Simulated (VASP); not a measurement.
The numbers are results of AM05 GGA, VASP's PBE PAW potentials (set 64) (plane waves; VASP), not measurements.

VASP ran on this input.

INCAR:
```
LASPH  =  .TRUE.   # aspherical one-centre terms
ALGO  =  Normal
ENCUT  =  520   # plane-wave cut-off (eV)
LREAL  =  .FALSE.   # projection in real space or not
NELM  =  100   # most electronic steps
SYSTEM  =  Li2S
GGA  =  AM   # AM05
ISMEAR  =  0
ISIF  =  2   # forces and stress, cell fixed
PREC  =  Accurate
EDIFF  =  1E-7   # SCF stop (eV)
SIGMA  =  0.05
LCHARG  =  .FALSE.
LWAVE  =  .FALSE.
```

### KPOINTS
```
Automatic mesh
0
Gamma
7 7 7
0 0 0
```

POSCAR:
```
Li2S
3.9417360
  0.0000000000   0.7071067352   0.7071067352
  0.7071067352   0.0000000000   0.7071067352
  0.7071067352   0.7071067352   0.0000000000
Li S
2 1
Cartesian
  0.3535533676   0.3535533676   0.3535533676
  1.0606601028   1.0606601028   1.0606601028
  0.7071067352   0.0000000000   0.7071067352
```

POTCAR, in this order: Li_sv S (PBE.64 set). Program: vasp_std.

The run wrote:

File OSZICAR:
```
       N       E                     dE             d eps       ncg     rms          rms(c)
DAV:   1     0.428239901991E+02    0.42824E+02   -0.56629E+03   400   0.118E+03
DAV:   2    -0.619126381142E+01   -0.49015E+02   -0.46844E+02   520   0.212E+02
DAV:   3    -0.118693608447E+02   -0.56781E+01   -0.56573E+01   664   0.581E+01
DAV:   4    -0.121586126300E+02   -0.28925E+00   -0.28902E+00   650   0.136E+01
DAV:   5    -0.121631254134E+02   -0.45128E-02   -0.45126E-02   604   0.163E+00    0.385E+00
DAV:   6    -0.119016011770E+02    0.26152E+00   -0.55641E-01   424   0.351E+00    0.286E+00
DAV:   7    -0.118896165127E+02    0.11985E-01   -0.19065E-01   568   0.228E+00    0.158E+00
DAV:   8    -0.119013734099E+02   -0.11757E-01   -0.36097E-02   516   0.139E+00    0.452E-01
DAV:   9    -0.119009788310E+02    0.39458E-03   -0.25121E-03   556   0.307E-01    0.182E-01
DAV:  10    -0.119018598819E+02   -0.88105E-03   -0.21494E-03   426   0.298E-01    0.151E-01
DAV:  11    -0.119018424813E+02    0.17401E-04   -0.93990E-05   508   0.792E-02    0.425E-02
DAV:  12    -0.119018511061E+02   -0.86248E-05   -0.36960E-05   448   0.437E-02    0.186E-02
DAV:  13    -0.119018505129E+02    0.59326E-06   -0.21255E-06   576   0.139E-02    0.867E-03
DAV:  14    -0.119018502432E+02    0.26969E-06   -0.51456E-07   508   0.643E-03    0.217E-03
DAV:  15    -0.119018503092E+02   -0.66018E-07   -0.10551E-07   330   0.318E-03
   1 F= -.11901850E+02 E0= -.11901850E+02  d E =-.679451E-11
```

File OUTCAR:
```
------------------------ aborting loop because EDIFF is reached ----------------------------------------
  FORCE on cell =-STRESS in cart. coord.  units (eV):
  Direction    XX          YY          ZZ          XY          YZ          ZX
  --------------------------------------------------------------------------------------
  Total        0.7017081      0.7017081      0.7017081      0.0000000      0.0000000      0.0000000
  in kB       25.9608902     25.9608902     25.9608902      0.0000000      0.0000000      0.0000000
  external PRESSURE =      25.9608902 kB  Pullay stress =       0.0000000 kB
  volume of cell :       43.31
      direct lattice vectors                 reciprocal lattice vectors
     0.000000000  2.787228074  2.787228074    -0.179389697  0.179389697  0.179389697
     2.787228074  0.000000000  2.787228074     0.179389697 -0.179389697  0.179389697
     2.787228074  2.787228074  0.000000000     0.179389697  0.179389697 -0.179389697
 POSITION                                       TOTAL-FORCE (eV/Angst)
 -----------------------------------------------------------------------------------
      1.39361      1.39361      1.39361        -0.000000      0.000000     -0.000000
      4.18084      4.18084      4.18084         0.000000     -0.000000      0.000000
      0.00000      0.00000      0.00000         0.000000     -0.000000     -0.000000
 -----------------------------------------------------------------------------------
    total drift:                                0.000000     -0.000000      0.000000
  FREE ENERGIE OF THE ION-ELECTRON SYSTEM (eV)
  ---------------------------------------------------
  free  energy   TOTEN  =       -11.9018503092 eV

  energy  without entropy=      -11.9018503092  energy(sigma->0) =      -11.90185031
```
(Selected blocks of OUTCAR.)

The compound is Li2S in the antifluorite structure. This cell is one point of a volume scan, at 0.94 of the reference volume.
